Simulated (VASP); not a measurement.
OSZICAR of a VASP run on W16HO:

OSZICAR:
```
       N       E                     dE             d eps       ncg     rms          rms(c)
DAV:   1    -0.207974895606E+03   -0.20797E+03   -0.34629E-04  3592   0.575E-02    0.384E-02
DAV:   2    -0.207985341655E+03   -0.10446E-01   -0.44725E-02  3784   0.684E-01    0.412E-01
DAV:   3    -0.207974705329E+03    0.10636E-01   -0.36281E-02  3752   0.635E-01    0.294E-02
DAV:   4    -0.207974799724E+03   -0.94395E-04   -0.83804E-04  3048   0.782E-02    0.316E-03
DAV:   5    -0.207974804972E+03   -0.52474E-05   -0.48269E-05  2952   0.162E-02    0.354E-03
DAV:   6    -0.207974805207E+03   -0.23546E-06   -0.52167E-06  1776   0.638E-03
   1 F= -.20797481E+03 E0= -.20797333E+03  d E =-.443264E-02
```

Which electronic solver shows in the log?

It is blocked Davidson (ALGO = Normal, or the opening steps of other solvers). The INCAR had ALGO = Normal.

Can the final energy be trusted as converged?

Self-consistency was reached. It stopped with EDIFF = 1E-6, NELM = 100 (PBE GGA, plane waves, VASP's PBE PAW potentials (set 64)). This was a single static step on a geometry that is not relaxed: the largest force is 2.1 eV/Å, so the energy is converged for these positions only, not for the relaxed adsorbate.

The cell is a thin slab with vacuum, built from W (bcc): (110) face, OH adsorbed.
